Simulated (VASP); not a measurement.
# Zr, relaxation of the cell: which settings are enough?

Zr, P6_3/mmc (no. 194), 2 atoms in the cell. PBE with D4; PAW potentials Zr_sv (PBE set). VASP 6.6.1. The cell is changed on purpose: volume scaled by 1.03.

Wanted: cell volume within 0.2 %; lattice lengths within 0.1 %; shortest distances from each atom, periodic images included within 0.005 Å.

What the run is for: cell; Accuracy asked: standard.

The series start from Plane-wave cutoff (eV): 340; Smearing width (eV): 0.03; k-point mesh: 11 × 11 × 6; Relaxation passes: 2; Ionic threshold (EDIFFG): -0.005; Precision mode (PREC): Accurate; Relaxation algorithm: IBRION=2 POTIM=0.5; Electronic threshold (eV): 1e-6. Each series keeps the choices made before it, and each single choice may use up half of a tolerance. Times cover all steps of a run.

## Plane-wave cutoff (eV)

| Plane-wave cutoff (eV) | Cell volume (Å³) | Lattice lengths, largest deviation against the largest value | Shortest distances from each atom, periodic images included, largest deviation (Å) |
|---|---|---|---|
| 230 | 45.29 | 0.48 % | 0.0167 |
| 260 | 46.15 | 0.091 % | 0.0021 |
| 300 | 45.76 | 0.17 % | 0.0065 |
| 340 | 45.67 | 0.27 % | 0.0091 |
| 400 | 45.99 | 0.064 % | 0.0021 |
| 480 | 46.07 | 0.0064 % | 0.0002 |
| 600 | 46.07 | 0.0097 % | 0.0003 |
| 650 (reference) | 46.09 | 0 % | 0.0000 |

## Smearing width (eV)

| Smearing width (eV) | Cell volume (Å³) | Lattice lengths, largest deviation against the largest value | Shortest distances from each atom, periodic images included, largest deviation (Å) | Time (s) |
|---|---|---|---|---|
| 0.15 | 46.19 | 0.67 % | 0.0114 | 83 |
| 0.1 | 46.12 | 0.36 % | 0.0058 | 81 |
| 0.07 | 46.09 | 0.22 % | 0.0033 | 102 |
| 0.05 | 46.08 | 0.12 % | 0.0015 | 104 |
| 0.03 | 46.07 | 0.024 % | 0.0000 | 75 |
| 0.02 (reference) | 46.1 | 0 % | 0.0000 | 89 |

These runs use the 11 × 11 × 6 mesh, and narrower widths need denser meshes.

## k-point mesh

| k-point mesh | Cell volume (Å³) | Lattice lengths, largest deviation against the largest value | Shortest distances from each atom, periodic images included, largest deviation (Å) | Time (s) |
|---|---|---|---|---|
| 4 × 4 × 3 | 46.57 | 3.3 % | 0.0439 | 28 |
| 5 × 5 × 3 | 46.22 | 2.2 % | 0.0318 | 25 |
| 7 × 7 × 4 | 46.17 | 0.7 % | 0.0100 | 50 |
| 8 × 8 × 5 | 46.12 | 0.18 % | 0.0031 | 63 |
| 11 × 11 × 6 | 46.07 | 0.6 % | 0.0096 | 75 |
| 13 × 13 × 7 (reference) | 46.1 | 0 % | 0.0000 | 126 |

## Relaxation passes

| Relaxation passes | Cell volume (Å³) | Lattice lengths, largest deviation against the largest value | Shortest distances from each atom, periodic images included, largest deviation (Å) | Time (s) |
|---|---|---|---|---|
| 1 | 46.1 | 0 % | 0.0000 | 107 |
| 2 | 46.1 | 0 % | 0.0000 | 126 |
| 3 (reference) | 46.1 | 0 % | 0.0000 | 122 |

## Ionic threshold (EDIFFG)

| Ionic threshold (EDIFFG) | Cell volume (Å³) | Lattice lengths, largest deviation against the largest value | Shortest distances from each atom, periodic images included, largest deviation (Å) | Time (s) |
|---|---|---|---|---|
| -0.05 | 46.07 | 0.25 % | 0.0043 | 65 |
| -0.02 | 46.07 | 0.018 % | 0.0006 | 77 |
| -0.01 | 46.07 | 0.018 % | 0.0006 | 79 |
| -0.005 | 46.1 | 0 % | 0.0000 | 107 |
| -0.002 (reference) | 46.1 | 0 % | 0.0000 | 97 |

## Precision mode (PREC)

| Precision mode (PREC) | Cell volume (Å³) | Lattice lengths, largest deviation against the largest value | Shortest distances from each atom, periodic images included, largest deviation (Å) | Time (s) |
|---|---|---|---|---|
| Normal | 46.07 | 0.00077 % | 0.0000 | 55 |
| Accurate (reference) | 46.07 | 0 % | 0.0000 | 77 |

## Relaxation algorithm

| Relaxation algorithm | Cell volume (Å³) | Lattice lengths, largest deviation against the largest value | Shortest distances from each atom, periodic images included, largest deviation (Å) | Time (s) |
|---|---|---|---|---|
| IBRION=2 POTIM=0.5 | 46.07 | 0 % | 0.0000 | 55 |
| IBRION=2 POTIM=0.2 | 46.08 | 0.0062 % | 0.0002 | 61 |
| IBRION=1 POTIM=0.5 | 46.1 | 0.04 % | 0.0010 | 58 |
| IBRION=1 POTIM=0.2 | 46.08 | 0.033 % | 0.0006 | 59 |

## Electronic threshold (eV)

| Electronic threshold (eV) | Cell volume (Å³) | Lattice lengths, largest deviation against the largest value | Shortest distances from each atom, periodic images included, largest deviation (Å) | Time (s) |
|---|---|---|---|---|
| 0.0001 | 46.07 | 0.032 % | 0.0006 | 122 |
| 1e-5 | 46.1 | 0.07 % | 0.0014 | 70 |
| 1e-6 | 46.07 | 0.0043 % | 0.0001 | 55 |
| 1e-7 (reference) | 46.07 | 0 % | 0.0000 | 67 |

## Question

The rows run from the loosest to the tightest (no order: relaxation algorithm). For each series: choose the loosest value from which every tighter one stays within half of the tolerance; where there is no order, keep the first row unless others stay within half of the tolerance and take at least 30 % less time, and then take the fastest.

## Answer

- Plane-wave cutoff (eV): 480
- Smearing width (eV): 0.03
- k-point mesh: 13 × 13 × 7, the tightest run, since the next looser one is off by more than half of the tolerance (convergence isn't shown beyond it)
- Relaxation passes: 1
- Ionic threshold (EDIFFG): -0.02
- Precision mode (PREC): Normal
- Relaxation algorithm: IBRION=2 POTIM=0.5
- Electronic threshold (eV): 1e-6

## All choices together

| Input | Cell volume (Å³) | Lattice lengths, largest deviation against the largest value | Shortest distances from each atom, periodic images included, largest deviation (Å) | Time (s) |
|---|---|---|---|---|
| the program's defaults (naive) | 45.38 | 1.9 % | 0.0378 | 7.4 |
| chosen settings | 46.07 | 0.086 % | 0.0018 | 55 |
| reference settings throughout | 46.11 | 0 % | 0.0000 | 264 |

The chosen settings stay within the tolerance of the reference run, but the reference itself isn't shown to be converged in: k-point mesh.

Values of the reference run: Lattice lengths: 3.209, 3.209, 5.17 Å; Shortest distances from each atom, periodic images included: 3.181, 3.181, 3.181, 3.181, 3.181, 3.181, 3.181, 3.181 Å.

## The input

INCAR.step1:
```
SYSTEM = Zr
  GGA = PE
  IVDW = 13
  ISMEAR = -1
  SIGMA = 0.03
  LWAVE = .False.
  LCHARG = .False.
  NSW = 80
  PREC = Normal
  LASPH = .True.
  LREAL = .False.
  ALGO = Normal
  EDIFF = 1E-6
  NELM = 120
  GGA_COMPAT = .False.
  IBRION = 2
  ISIF = 3
  EDIFFG = -0.02
  NELMIN = 4
  ENCUT = 480
  POTIM = 0.5
```

INCAR.step2, as INCAR.step1 but for:
```
- NSW = 80
- IBRION = 2
- ISIF = 3
- EDIFFG = -0.02
- NELMIN = 4
- POTIM = 0.5
+ ISIF = 2
```

KPOINTS:
```
Automatic mesh
0
Gamma
  13 13 7
  0 0 0
```

POSCAR.step1:
```
Zr
1.0
    3.2640020812      0.0000000000      0.0000000000
   -1.6320010406      2.8267087203      0.0000000000
    0.0000000000      0.0000000000      5.1979637105
Zr
2
Direct
    0.6666666667      0.3333333333      0.7500000000
    0.3333333333      0.6666666667      0.2500000000
```

Commands (each step's output is kept before the next begins):
```
cat potpaw_PBE.64/Zr_sv/POTCAR > POTCAR
cp INCAR.step1 INCAR
cp POSCAR.step1 POSCAR
mpirun -np 1 vasp_std > vasp.out
cp CONTCAR POSCAR
cp INCAR.step2 INCAR
mpirun -np 1 vasp_std > vasp.out
```

The chosen input took VASP 6.6.1 55 s on 1 core (Intel Xeon 6975P-C (Granite Rapids)), a shared host.
